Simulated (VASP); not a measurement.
# SrBe2Cl6 (Fm-3m) in VASP: single point with PBE

Aim: the single point of SrBe2Cl6 with PBE.

All numbers are computed with VASP 6.6.1; they aren't measurements. Logs are shortened: lines on timing, memory, paths and dates and some standing lists are left out, and cuts for length are marked.

### 1 The cell of the first run

The structure is cubic, space group Fm-3m (No. 225). The conventional cell has a = 9.864 Å, b = 9.864 Å, c = 9.864 Å, α = 90.00°, β = 90.00°, γ = 90.00°. Around Sr (site symmetry m-3m) lie 6 Cl at 2.70 Å. Around Be (site symmetry -43m) lie 12 Cl at 3.50 Å. Cl (site symmetry 4mm) is surrounded by 1 Sr at 2.70 Å.

The cell was built by a generator and needn't be a form met in nature.

### 2 Single point, PBE (species swapped into the Cs2TeCl6 type (Fm-3m, No. 225))

File INCAR:

```
SYSTEM = SrBe2Cl6
ALGO     = Fast           ! electronic algorithm
EDIFF    = 1E-6           ! SCF threshold, eV
ENCUT    = 520            ! plane-wave cutoff, eV
GGA      = PE             ! functional
ISIF     = 2              ! what is computed and relaxed
ISMEAR   = 0              ! smearing method
LASPH    = .TRUE.         ! aspherical terms in the spheres
LCHARG   = .FALSE.        ! write CHGCAR
LREAL    = .FALSE.        ! projectors in reciprocal space
LWAVE    = .FALSE.        ! write WAVECAR
NBANDS   = 38             ! bands
NELM     = 100            ! most SCF steps
PREC     = Accurate       ! precision mode
SIGMA    = 0.1            ! smearing width, eV
```

File KPOINTS:

```
k-points
0
G
  8 8 8
  0 0 0
```

File POSCAR:

```
SrBe2Cl6
1.0
    0.0000000000      4.9322234701      4.9322234701
    4.9322234701      0.0000000000      4.9322234701
    4.9322234701      4.9322234701      0.0000000000
Sr Be Cl
1 2 6
Direct
    0.0000000000      0.0000000000      0.0000000000
    0.7500000000      0.7500000000      0.7500000000
    0.2500000000      0.2500000000      0.2500000000
    0.7263194986      0.7263194986      0.2736805014
    0.7263194986      0.2736805014      0.7263194986
    0.2736805014      0.7263194986      0.2736805014
    0.2736805014      0.2736805014      0.7263194986
    0.2736805014      0.7263194986      0.7263194986
    0.7263194986      0.2736805014      0.2736805014
```

Potentials or basis: VASP PAW PBE potentials, release 64 (Sr_sv, Be, Cl).

Started as:

```bash
> cat potpaw_PBE.64/Sr_sv/POTCAR potpaw_PBE.64/Be/POTCAR potpaw_PBE.64/Cl/POTCAR > POTCAR
> mpirun -np 1 vasp_std > vasp.out
```

OUTCAR:

```text
SYSTEM = SrBe2Cl6
   EDIFF = 1E-6
   ENCUT = 520
   GGA = PE
   ISIF = 2
   ISMEAR = 0
   LASPH = .TRUE.
   LREAL = .FALSE.
   NELM = 100
   PREC = Accurate

 ion  position               nearest neighbor table
   1  0.000  0.000  0.000-   4 2.70   5 2.70   6 2.70   7 2.70   8 2.70   9 2.70
   2  0.750  0.750  0.750-
   3  0.250  0.250  0.250-
   4  0.726  0.726  0.274-   1 2.70
   5  0.726  0.274  0.726-   1 2.70
   6  0.274  0.726  0.274-   1 2.70
   7  0.274  0.274  0.726-   1 2.70
   8  0.274  0.726  0.726-   1 2.70
   9  0.726  0.274  0.274-   1 2.70

  LATTYP: Found a face centered cubic cell.
 ALAT       =     9.8644469402

  Lattice vectors:

 A1 = (   0.0000000000,   4.9322234701,   4.9322234701)
 A2 = (   4.9322234701,   0.0000000000,   4.9322234701)
 A3 = (   4.9322234701,   4.9322234701,   0.0000000000)

Analysis of symmetry for initial positions (statically):
=====================================================================
 Subroutine PRICEL returns:
 Original cell was already a primitive cell.

 Routine SETGRP: Setting up the symmetry group for a
 face centered cubic supercell.

 Subroutine GETGRP returns: Found 48 space group operations
 (whereof 48 operations were pure point group operations)
 out of a pool of 48 trial point group operations.

The static configuration has the point symmetry O_h .

Analysis of symmetry for dynamics (positions and initial velocities):
=====================================================================
 Subroutine PRICEL returns:
 Original cell was already a primitive cell.

 Routine SETGRP: Setting up the symmetry group for a
 face centered cubic supercell.

 Subroutine GETGRP returns: Found 48 space group operations
 (whereof 48 operations were pure point group operations)
 out of a pool of 48 trial point group operations.

The dynamic configuration has the point symmetry O_h .

 Subroutine INISYM returns: Found 48 space group operations
 (whereof 48 operations are pure point group operations),
 and found     1 'primitive' translations

----------------------------------------------------------------------------------------

                                     Primitive cell

  volume of cell :     239.9707

  direct lattice vectors                    reciprocal lattice vectors
     0.000000000  4.932223470  4.932223470    -0.101374158  0.101374158  0.101374158
     4.932223470  0.000000000  4.932223470     0.101374158 -0.101374158  0.101374158
     4.932223470  4.932223470  0.000000000     0.101374158  0.101374158 -0.101374158

  length of vectors
     6.975217324  6.975217324  6.975217324     0.175585192  0.175585192  0.175585192

  position of ions in fractional coordinates (direct lattice)
     0.000000000  0.000000000  0.000000000
     0.750000000  0.750000000  0.750000000
     0.250000000  0.250000000  0.250000000
     0.726319499  0.726319499  0.273680501
     0.726319499  0.273680501  0.726319499
     0.273680501  0.726319499  0.273680501
     0.273680501  0.273680501  0.726319499
     0.273680501  0.726319499  0.726319499
     0.726319499  0.273680501  0.273680501

  ion indices of the primitive-cell ions
   primitive index   ion index
                 1           1
                 2           2
                 3           3
                 4           4
                 5           5
                 6           6
                 7           7
                 8           8
                 9           9

----------------------------------------------------------------------------------------

 KPOINTS: k-points

Automatic generation of k-mesh.
 Grid dimensions read from file:
 generate k-points for:    8    8    8

 Generating k-lattice:

  Cartesian coordinates                     Fractional coordinates (reciprocal lattice)
    -0.012671770  0.012671770  0.012671770     0.125000000  0.000000000  0.000000000
     0.012671770 -0.012671770  0.012671770     0.000000000  0.125000000  0.000000000
     0.012671770  0.012671770 -0.012671770     0.000000000  0.000000000  0.125000000

  Length of vectors
     0.021948149  0.021948149  0.021948149

  Shift w.r.t. Gamma in fractional coordinates (k-lattice)
     0.000000000  0.000000000  0.000000000

 Subroutine IBZKPT returns following result:
 ===========================================

 Found     29 irreducible k-points:

 Following reciprocal coordinates:
            Coordinates               Weight
  0.000000  0.000000  0.000000      1.000000
  0.125000  0.000000  0.000000      8.000000
  0.250000  0.000000  0.000000      8.000000
  0.375000  0.000000  0.000000      8.000000
  0.500000  0.000000  0.000000      4.000000
  0.125000  0.125000  0.000000      6.000000
[... 16 lines left out ...]
  0.500000  0.250000  0.125000     48.000000
 -0.375000  0.250000  0.125000     24.000000
 [... further k-points ...]
   k-points           NKPTS =     29   k-points in BZ     NKDIM =     29   number of bands    NBANDS=     38
   number of dos      NEDOS =    301   number of ions     NIONS =      9
   total plane-waves  NPLWV = 157464
   dimension x,y,z NGX =    54 NGY =   54 NGZ =   54
   dimension x,y,z NGXF=   108 NGYF=  108 NGZF=  108
   ions per type =               1   2   6
   NGX,Y,Z   is equivalent  to a cutoff of  12.87, 12.87, 12.87 a.u.
   NGXF,Y,Z  is equivalent  to a cutoff of  25.74, 25.74, 25.74 a.u.
 SYSTEM =  SrBe2Cl6
   PREC   = accura    normal or accurate (medium, high low for compatibility)
   ISTART =      0    job   : 0-new  1-cont  2-samecut
   ICHARG =      2    charge: 1-file 2-atom 10-const
   ISPIN  =      1    spin polarized calculation?
   LNONCOLLINEAR =      F non collinear calculations
   LSORBIT =      F    spin-orbit coupling
   LASPH  =      T    aspherical Exc in radial PAW
   ENCUT  =  520.0 eV  38.22 Ry    6.18 a.u.  12.97 12.97 12.97*2*pi/ulx,y,z
   NELM   =    100;   NELMIN=  2; NELMDL= -5     # of ELM steps
   EDIFF  = 0.1E-05   stopping-criterion for ELM
   LREAL  =      F    real-space projection
   EDIFFG = 0.1E-04   stopping-criterion for IOM
   NSW    =      0    number of steps for IOM
   IBRION =     -1    ionic relax: 0-MD 1-quasi-New 2-CG
   NFREE  =      0    steps in history (QN), initial steepest desc. (CG)
   ISIF   =      2    stress and relaxation
   ISYM   =      2    0-nonsym 1-usesym 2-fastsym
   POTIM  = 0.5000    time-step for ionic-motion
   TEBEG  =    0.0;   TEEND  =   0.0 temperature during run
   PSTRESS=    0.0 pullay stress
   NELECT =      56.0000    total number of electrons
   NUPDOWN=      -1.0000    fix difference up-down
   EMIN   =  10.00;   EMAX   =-10.00  energy-range for DOS
   EFERMI =   0.00;   METHOD = LEGACY
   ISMEAR =     0;   SIGMA  =   0.10  broadening in eV -4-tet -1-fermi 0-gaus
   EFERMI_NEDOS =   21; number of points for ismear=-14 and -15
   IALGO  =     68    algorithm
   IMIX   =      4    mixing-type and parameters
     AMIX     =   0.40;   BMIX     =  1.00
     AMIX_MAG =   1.60;   BMIX_MAG =  1.00
  volume/ion in A,a.u.               =      26.66       179.93
  Fermi-wavevector in a.u.,A,eV,Ry     =   1.007902  1.904658 13.821689  1.015865
  Thomas-Fermi vector in A             =   2.140735
   LORBIT       =      0    0 simple, 1 ext, 2 COOP (PROOUT), +10 PAW based schemes
   GGA     = PE    functional components
   LHFCALC =     F    Hartree Fock is set to
   AEXX    =    0.0000 exact exchange contribution
   IVDW    =     0    specifies the selected vdW correction
   LEPSILON=     F    determine dielectric tensor
   LRPA    =     F    only Hartree local field effects (RPA)
 non-spin polarized calculation
 RMM-DIIS sequential band-by-band and
 Gauss-broadening in eV      SIGMA  =   0.10
  energy-cutoff  :      520.00
  volume of cell :      239.97
 maximum number of plane-waves:      6491
 NGX is ok and might be reduce to    54
   NGX = 25   NGY = 25   NGZ = 25

 number of electron      55.9999994 magnetization

 Free energy of the ion-electron system (eV)
  ---------------------------------------------------
  ext. energy  EPLUGINS =         0.00000000
  ---------------------------------------------------
  free energy    TOTEN  =       -19.88543516 eV

  energy without entropy =      -19.83470604  energy(sigma->0) =      -19.86007060

 E-fermi :   0.0935     XC(G=0):  -8.1293

 val. band max:        0.0933921992   @ k =   0.1250   0.1250   0.0000
 cond. band min:       0.1021005309   @ k =   0.3750   0.2500   0.1250
 fundamental gap:      0.0087083317
 Fermi energy:         0.0935431976

 k-point     1 :       0.0000    0.0000    0.0000
  band No.  band energies     occupation
      1     -31.8293      2.00000
      2     -14.5220      2.00000
      3     -14.5220      2.00000
      4     -14.5220      2.00000
      5     -13.6295      2.00000
      6     -12.7321      2.00000
[... 30 lines left out ...]
     37       6.7675      0.00000
     38       6.7675      0.00000

 k-point     2 :       0.1250    0.0000    0.0000
  band No.  band energies     occupation
      1     -31.8293      2.00000
      2     -14.5415      2.00000
      3     -14.5176      2.00000
      4     -14.5176      2.00000
      5     -13.5759      2.00000
      6     -12.7859      2.00000
[... 30 lines left out ...]
     37       6.8401      0.00000
     38       6.8431      0.00000

 k-point     3 :       0.2500    0.0000    0.0000
  band No.  band energies     occupation
      1     -31.8293      2.00000
      2     -14.5833      2.00000
      3     -14.5069      2.00000
      4     -14.5069      2.00000
      5     -13.4357      2.00000
      6     -12.8800      2.00000
[... 30 lines left out ...]
     37       7.0112      0.00000
[... 781 lines left out ...]
 k-point    23 :       0.5000    0.2500    0.1250
  band No.  band energies     occupation
      1     -31.8292      2.00000
      2     -14.5933      2.00000
      3     -14.5215      2.00000
      4     -14.4976      2.00000
      5     -13.2693      2.00000
      6     -13.0473      2.00000
[... 30 lines left out ...]
     37       7.1721      0.00000
     38       7.3459      0.00000

 k-point    24 :      -0.3750    0.2500    0.1250
  band No.  band energies     occupation
      1     -31.8292      2.00000
      2     -14.6014      2.00000
      3     -14.5129      2.00000
      4     -14.5010      2.00000
      5     -13.2160      2.00000
      6     -13.0743      2.00000
[... 30 lines left out ...]
     37       7.3124      0.00000
     38       7.3176      0.00000

 [... further k-points ...]

------------------------ aborting loop because EDIFF is reached ----------------------------------------

  FORCE on cell =-STRESS in cart. coord.  units (eV):
  Direction    XX          YY          ZZ          XY          YZ          ZX
  --------------------------------------------------------------------------------------
  -------------------------------------------------------------------------------------
  Total        0.0807900      0.0807900      0.0807900     -0.0000000      0.0000000      0.0000000
  in kB        0.5393989      0.5393989      0.5393989     -0.0000000      0.0000000      0.0000000
  external PRESSURE =       0.5393989 kB  Pullay stress =       0.0000000 kB

 VOLUME and BASIS-vectors are now :
 -----------------------------------------------------------------------------
  energy-cutoff  :      520.00
  volume of cell :      239.97
      direct lattice vectors                 reciprocal lattice vectors
     0.000000000  4.932223470  4.932223470    -0.101374158  0.101374158  0.101374158
     4.932223470  0.000000000  4.932223470     0.101374158 -0.101374158  0.101374158
     4.932223470  4.932223470  0.000000000     0.101374158  0.101374158 -0.101374158

 POSITION                                       TOTAL-FORCE (eV/Angst)
 -----------------------------------------------------------------------------------
      0.00000      0.00000      0.00000         0.000000     -0.000000      0.000000
      7.39834      7.39834      7.39834         0.000000     -0.000000     -0.000000
      2.46611      2.46611      2.46611        -0.000000     -0.000000      0.000000
      4.93222      4.93222      7.16474         0.000000     -0.000000     -0.030848
      4.93222      7.16474      4.93222         0.000000     -0.030848      0.000000
      4.93222      2.69971      4.93222         0.000000      0.030848      0.000000
      4.93222      4.93222      2.69971         0.000000     -0.000000      0.030848
      7.16474      4.93222      4.93222        -0.030848     -0.000000      0.000000
      2.69971      4.93222      4.93222         0.030848     -0.000000      0.000000
 -----------------------------------------------------------------------------------
    total drift:                                0.000000      0.000000      0.000000

  FREE ENERGIE OF THE ION-ELECTRON SYSTEM (eV)
  ---------------------------------------------------
  free  energy   TOTEN  =       -19.8854351568 eV

  energy  without entropy=      -19.8347060444  energy(sigma->0) =      -19.86007060
```

Wall time 9.7 min (1 thread of Intel Xeon Platinum 8259CL at 2.50GHz (Skylake/Cascade Lake), shared host); peak memory 0.54 GiB.

What came out:

```yaml
Free_energy: -19.8854 eV
Pressure: 0.1 GPa
Largest_force: 0.031 eV/Å
Band_gap_on_the_k_mesh: none (metal or under the smearing width)
```

Forces on the atoms (eV/Å):
```
Sr   0.000  0.000  0.000
Be   0.000  0.000  0.000
Be   0.000  0.000  0.000
Cl   0.000  0.000 -0.031
Cl   0.000 -0.031  0.000
Cl   0.000  0.031  0.000
Cl   0.000  0.000  0.031
Cl  -0.031  0.000  0.000
Cl   0.031  0.000  0.000
```
